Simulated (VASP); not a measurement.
Level of theory: MS2 meta-GGA, VASP's PBE PAW potentials (set 64) (plane waves; VASP).

A VASP calculation is set up with these files.

**POSCAR**
```
Ag2O
1
    4.7247161949    -0.0000000000    -0.0000000000
   -0.0000000000     4.7247161949     0.0000000000
   -0.0000000000    -0.0000000000     4.7247161949
Ag O
4 2
Direct
  0.7500000000   0.2500000000   0.7500000000
  0.2500000000   0.7500000000   0.7500000000
  0.7500000000   0.7500000000   0.2500000000
  0.2500000000   0.2500000000   0.2500000000
  0.0000000000   0.0000000000   0.0000000000
  0.5000000000   0.5000000000   0.5000000000
```

INCAR:
```
# general
SYSTEM  = Ag2O
PREC    = Accurate
ENCUT   = 520
LREAL   = .FALSE.
LASPH   = .TRUE.

# electronic loop
EDIFF   = 1E-6
NELM    = 100
ALGO    = Normal
LMAXMIX = 4
LMIXTAU = .TRUE.

# smearing
ISMEAR  = 0
SIGMA   = 0.05

# functional
METAGGA = MS2

# ions
IBRION  = 2
NSW     = 60
ISIF    = 3
EDIFFG  = -0.02

# output
LWAVE   = .FALSE.
LCHARG  = .FALSE.
```

### KPOINTS
```
Automatic
0
gamma
 4 4 4
```

POTCAR, in this order: Ag O (PBE.64 set). Program: vasp_std.

The resulting files:

### OSZICAR
```
       N       E                     dE             d eps       ncg     rms          rms(c)
DAV:   1     0.353657379527E+03    0.35366E+03   -0.26922E+04   660   0.155E+03
DAV:   2    -0.420457743705E+02   -0.39570E+03   -0.38414E+03   719   0.351E+02
DAV:   3    -0.668281676455E+02   -0.24782E+02   -0.24535E+02   790   0.909E+01
DAV:   4    -0.671401643308E+02   -0.31200E+00   -0.31161E+00   686   0.109E+01
DAV:   5    -0.671430012061E+02   -0.28369E-02   -0.28322E-02   792   0.988E-01    0.319E+01
DAV:   6    -0.208260865548E+02    0.46317E+02   -0.12998E+02   742   0.102E+02    0.204E+01
DAV:   7    -0.159553521012E+02    0.48707E+01   -0.85472E+00   694   0.252E+01    0.145E+01
DAV:   8    -0.161923986857E+02   -0.23705E+00   -0.60789E+00   668   0.196E+01    0.399E+00
DAV:   9    -0.151955004064E+02    0.99690E+00   -0.92114E-01   660   0.938E+00    0.207E+00
DAV:  10    -0.149503606706E+02    0.24514E+00   -0.67575E-01   660   0.800E+00    0.102E+00
DAV:  11    -0.151571481438E+02   -0.20679E+00   -0.46436E-01   660   0.716E+00    0.325E-01
DAV:  12    -0.151632019826E+02   -0.60538E-02   -0.21217E-02   686   0.102E+00    0.278E-01
DAV:  13    -0.151633612203E+02   -0.15924E-03   -0.33509E-03   684   0.561E-01    0.747E-02
DAV:  14    -0.151630046710E+02    0.35655E-03   -0.13082E-03   708   0.254E-01    0.644E-02
DAV:  15    -0.151635009617E+02   -0.49629E-03   -0.40613E-04   665   0.175E-01    0.585E-02
DAV:  16    -0.151635570267E+02   -0.56065E-04   -0.18783E-04   747   0.903E-02    0.238E-02
DAV:  17    -0.151635574793E+02   -0.45257E-06   -0.12365E-05   627   0.290E-02    0.167E-02
DAV:  18    -0.151635633865E+02   -0.59072E-05   -0.13038E-06   375   0.995E-03    0.104E-02
DAV:  19    -0.151635728168E+02   -0.94303E-05   -0.76398E-06   614   0.248E-02    0.152E-03
DAV:  20    -0.151635727060E+02    0.11074E-06   -0.40847E-07   333   0.600E-03
   1 F= -.15163573E+02 E0= -.15163036E+02  d E =-.151636E+02
```

File OUTCAR:
```
------------------------ aborting loop because EDIFF is reached ----------------------------------------
  FORCE on cell =-STRESS in cart. coord.  units (eV):
  Direction    XX          YY          ZZ          XY          YZ          ZX
  --------------------------------------------------------------------------------------
  Total        0.0660563      0.0660563      0.0660563     -0.0000000      0.0000000     -0.0000000
  in kB        1.0034542      1.0034542      1.0034542     -0.0000000      0.0000000     -0.0000000
  external PRESSURE =       1.0034542 kB  Pullay stress =       0.0000000 kB
  volume of cell :      105.47
      direct lattice vectors                 reciprocal lattice vectors
     4.724716195  0.000000000  0.000000000     0.211652924  0.000000000  0.000000000
     0.000000000  4.724716195  0.000000000     0.000000000  0.211652924  0.000000000
     0.000000000  0.000000000  4.724716195     0.000000000  0.000000000  0.211652924
 POSITION                                       TOTAL-FORCE (eV/Angst)
 -----------------------------------------------------------------------------------
      3.54354      1.18118      3.54354         0.000000      0.000000     -0.000000
      1.18118      3.54354      3.54354        -0.000000     -0.000000      0.000000
      3.54354      3.54354      1.18118         0.000000      0.000000      0.000000
      1.18118      1.18118      1.18118         0.000000      0.000000     -0.000000
      0.00000      0.00000      0.00000        -0.000000     -0.000000      0.000000
      2.36236      2.36236      2.36236        -0.000000     -0.000000      0.000000
 -----------------------------------------------------------------------------------
    total drift:                                0.000000      0.000000      0.000000
  FREE ENERGIE OF THE ION-ELECTRON SYSTEM (eV)
  ---------------------------------------------------
  free  energy   TOTEN  =       -15.1635727060 eV

  energy  without entropy=      -15.1624989740  energy(sigma->0) =      -15.16303584

 reached required accuracy - stopping structural energy minimisation
```
(Selected blocks of OUTCAR.)

**OUTCAR**
```
 val. band max:        4.5856782429   @ k =   0.0000   0.0000   0.0000

 cond. band min:       4.6401336323   @ k =   0.0000   0.0000   0.0000


 Fermi energy:         4.6273120274

 k-point     1 :       0.0000    0.0000    0.0000
  band No.  band energies     occupation
      1     -15.6591      2.00000
      2     -15.0362      2.00000
      3      -2.4468      2.00000
      4      -2.4468      2.00000
      5      -2.4468      2.00000
      6      -0.0879      2.00000
      7       0.1433      2.00000
      8       0.1433      2.00000
      9       0.4244      2.00000
     10       0.4244      2.00000
     11       0.4244      2.00000
     12       0.6817      2.00000
     13       0.6817      2.00000
     14       0.6817      2.00000
     15       1.2514      2.00000
     16       1.2514      2.00000
     17       1.4665      2.00000
     18       1.4665      2.00000
     19       1.4665      2.00000
     20       1.5807      2.00000
     21       1.5807      2.00000
     22       1.5807      2.00000
     23       1.8404      2.00000
     24       1.8404      2.00000
     25       1.8404      2.00000
     26       4.5857      1.76106
     27       4.5857      1.76104
     28       4.5857      1.76104
     29       4.6401      0.71687
     30       6.5086      0.00000
     31       6.5086      0.00000
     32      12.0222      0.00000
     33      12.0222      0.00000

 k-point     2 :       0.2500    0.0000    0.0000
  band No.  band energies     occupation
      1     -15.5715      2.00000
      2     -15.1310      2.00000
      3      -2.2341      2.00000
      4      -2.2341      2.00000
      5      -2.1637      2.00000
      6      -0.4078      2.00000
      7      -0.3814      2.00000
      8      -0.3814      2.00000
      9       0.2115      2.00000
     10       0.3044      2.00000
     11       0.4994      2.00000
     12       0.6717      2.00000
     13       0.9145      2.00000
     14       0.9145      2.00000
     15       1.3061      2.00000
...
```

The compound is Ag2O in the cuprite structure. It was relaxed first. The start is the result of an earlier pass.
